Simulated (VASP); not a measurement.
MoSeS: relaxation of cell and atoms with PBEsol

The system is MoSeS, a slab with vacuum.

```
Mo S Se
1.0
     3.20434    0.00000    0.00000
    -1.60217    2.77504    0.00000
     0.00000    0.00000   21.22900
Mo S Se
1 1 1
Direct
  0.00000 0.00000 0.50276
  0.33333 0.66667 0.57454
  0.33333 0.66667 0.42270
```

The cell was built by a generator and needn't be a form met in nature.

```yaml
Program: VASP 6.6.1
Task: relaxation of cell and atoms
Functional: PBEsol
Potentials_or_basis: VASP PAW PBE potentials, release 64 (Mo_sv, S, Se)
Cutoff: 600 eV
k_mesh: 12 × 12 × 1
Occupations: gaussian, width 0.03 eV
Spin: collinear spin, ferromagnetic start
Starting_moments: "[1.0, 0.0, 0.0] μB"
Further_INCAR_settings: ALGO = Normal; EDIFF = 1e-07; AMIX = 0.2; BMIX = 0.0001; IBRION = 2; EDIFFG = -0.005; NSW = 90; ISIF = 3
```

The relaxed volume is 62.91 Å³/atom. The relaxed cell is a = 3.204 Å, b = 3.204 Å, c = 21.229 Å, α = 90.00°, β = 90.00°, γ = 120.00°. The space group after relaxing (to 0.05 Å) is P3m1 (No. 156). The energy gained by relaxing is 0.0 meV/atom. The ionic steps are 3. The largest force after relaxing is 0.004 eV/Å and the band gap on the k mesh is 1.70 eV, direct. The net moment is 0.00 μB per cell and the valence electrons inside the program's atomic spheres are Mo 12.48; S 3.68; Se 3.88.

Forces in eV/Å, atoms in the order of the input:
```
Mo   0.000  0.000 -0.002
S    0.000  0.000  0.004
Se   0.000  0.000 -0.003
```

Final structure:
```xyz
3
Lattice="3.2040 0.0000 0.0000 -1.6020 2.7748 0.0000 0.0000 0.0000 21.2290" Properties=species:S:1:pos:R:3 pbc="T T T"
Mo    0.0000    0.0000   10.6733
S     0.0000    1.8499   12.1970
Se    0.0000    1.8499    8.9732
```

Levels at points of the mesh, in eV from the valence-band top:
Spin up:
```tsv
k point	band 11	band 12	band 13	band 14	band 15	band 16
(0.00, 0.00, 0.00)	-1.15	-1.15	-0.08	2.95	2.95	3.32
(0.50, 0.00, 0.00)	-1.93	-0.66	-0.65	2.24	2.64	3.79
```
Spin down:
| k point | band 9 | band 10 | band 11 | band 12 | band 13 | band 14 | band 15 | band 16 | band 17 | band 18 |
| --- | --- | --- | --- | --- | --- | --- | --- | --- | --- | --- |
| (0.00, 0.00, 0.00) | -2.46 | -1.99 | -1.15 | -1.15 | -0.08 | 2.95 | 2.95 | 3.32 | 3.32 | 4.97 |
| (0.50, 0.00, 0.00) | -3.98 | -3.00 | -1.93 | -0.66 | -0.65 | 2.24 | 2.64 | 3.79 | 4.36 | 5.89 |

It took 3.9 min on 1 thread of Intel(R) Xeon(R) 6975P-C (Granite Rapids) (shared host), peak memory 0.55 GiB.

Caveat: the PAW data sets were made with another functional, which shifts forces and pressure a little. As with any semilocal functional, this PBEsol gap is likely too small.
